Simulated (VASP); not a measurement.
Level of theory: PBE GGA, VASP's PBE PAW potentials (set 64) (plane waves; VASP).

The input files of a VASP run:

### INCAR
```
SYSTEM = Co
PREC = Accurate; ENCUT = 400; LREAL = .FALSE.
LASPH = .TRUE.
EDIFF = 1E-7; NELM = 100; ALGO = Normal
LMAXMIX = 4
ISMEAR = -5
GGA = PE; GGA_COMPAT = .FALSE.
ISPIN = 2
LWAVE = .FALSE.; LCHARG = .TRUE.; LORBIT = 10
```

KPOINTS:
```
Regular mesh
0
G
 19 19 10
```

**POSCAR**
```
Co
2.490820
  1.0000001188   0.0000000000   0.0000000000
 -0.5000000594   0.8660255275   0.0000000000
  0.0000000000   0.0000000000   1.6160297043
Co
2
direct
  0.6666670000   0.3333330000   0.2500276246
  0.3333330000   0.6666670000   0.7499723754
```

POTCAR, in this order: Co (PBE.64 set). Program: vasp_std. The INCAR's line for the spin-polarised start is left out here.

Output of the run:

### OSZICAR
```
       N       E                     dE             d eps       ncg     rms          rms(c)
DAV:   1     0.695747361459E+02    0.69575E+02   -0.70266E+03 22119   0.132E+03
DAV:   2    -0.143394679108E+02   -0.83914E+02   -0.77592E+02 21649   0.238E+02
DAV:   3    -0.161654584730E+02   -0.18260E+01   -0.17814E+01 26353   0.489E+01
DAV:   4    -0.161947747853E+02   -0.29316E-01   -0.29311E-01 30552   0.469E+00
DAV:   5    -0.161950403054E+02   -0.26552E-03   -0.26576E-03 27208   0.416E-01    0.148E+01
DAV:   6    -0.145039071194E+02    0.16911E+01   -0.13627E+01 23203   0.750E+01    0.721E+00
DAV:   7    -0.141036004643E+02    0.40031E+00   -0.18816E+00 24155   0.270E+01    0.380E+00
DAV:   8    -0.140877063082E+02    0.15894E-01   -0.20976E-02 29548   0.163E+00    0.187E+00
DAV:   9    -0.140728386030E+02    0.14868E-01   -0.53096E-03 32359   0.128E+00    0.590E-01
DAV:  10    -0.140726585512E+02    0.18005E-03   -0.17577E-03 29308   0.606E-01    0.815E-02
DAV:  11    -0.140725551625E+02    0.10339E-03   -0.44775E-05 26467   0.816E-02    0.269E-02
DAV:  12    -0.140725542975E+02    0.86508E-06   -0.50347E-06 25018   0.262E-02    0.151E-02
DAV:  13    -0.140725415601E+02    0.12737E-04   -0.22979E-06 30768   0.231E-02    0.954E-03
DAV:  14    -0.140725460872E+02   -0.45271E-05   -0.39265E-07 25170   0.703E-03    0.212E-03
DAV:  15    -0.140725480895E+02   -0.20023E-05   -0.31528E-08 13439   0.314E-03    0.148E-03
DAV:  16    -0.140725475175E+02    0.57204E-06   -0.73135E-09 13047   0.157E-03    0.472E-04
DAV:  17    -0.140725471900E+02    0.32748E-06   -0.16854E-09 12872   0.466E-04    0.370E-05
DAV:  18    -0.140725471731E+02    0.16846E-07   -0.53337E-10 12711   0.252E-04
   1 F= -.14072547E+02 E0= -.14072547E+02  d E =0.000000E+00  mag=     3.1799
```

OUTCAR:
```
------------------------ aborting loop because EDIFF is reached ----------------------------------------
  FORCE on cell =-STRESS in cart. coord.  units (eV):
  Direction    XX          YY          ZZ          XY          YZ          ZX
  --------------------------------------------------------------------------------------
  Total       -0.0727775     -0.0727775     -0.1120403     -0.0000000     -0.0000000      0.0000000
  in kB       -5.3913876     -5.3913878     -8.2999937     -0.0000000     -0.0000000      0.0000000
  external PRESSURE =      -6.3609230 kB  Pullay stress =       0.0000000 kB
  volume of cell :       21.63
      direct lattice vectors                 reciprocal lattice vectors
     2.490820296  0.000000000  0.000000000     0.401474166  0.231791212  0.000000000
    -1.245410148  2.157113704  0.000000000     0.000000000  0.463582424  0.000000000
     0.000000000  0.000000000  4.025239108     0.000000000  0.000000000  0.248432447
 POSITION                                       TOTAL-FORCE (eV/Angst)
 -----------------------------------------------------------------------------------
      1.24541      0.71904      1.00642         0.000000     -0.000000      0.009988
     -0.00000      1.43808      3.01882        -0.000000      0.000000     -0.009988
 -----------------------------------------------------------------------------------
    total drift:                                0.000000      0.000000      0.000000
  FREE ENERGIE OF THE ION-ELECTRON SYSTEM (eV)
  ---------------------------------------------------
  free  energy   TOTEN  =       -14.0725471731 eV

  energy  without entropy=      -14.0725471731  energy(sigma->0) =      -14.07254717

 total charge

# of ion       s       p       d       tot
------------------------------------------
    1        0.490   0.524   7.263   8.277
    2        0.490   0.524   7.263   8.277
--------------------------------------------------
tot          0.980   1.048  14.526  16.553

 magnetization (x)

# of ion       s       p       d       tot
------------------------------------------
    1       -0.016  -0.056   1.683   1.610
    2       -0.016  -0.056   1.683   1.610
--------------------------------------------------
tot         -0.031  -0.113   3.365   3.221
```
(Selected blocks of OUTCAR.)

The run has a spin-polarised start.

The structure comes from a computed database's Co entry (P-3m1); how it stands against other phases isn't given here. It was relaxed first. The relaxed cell has space group P6_3/mmc.
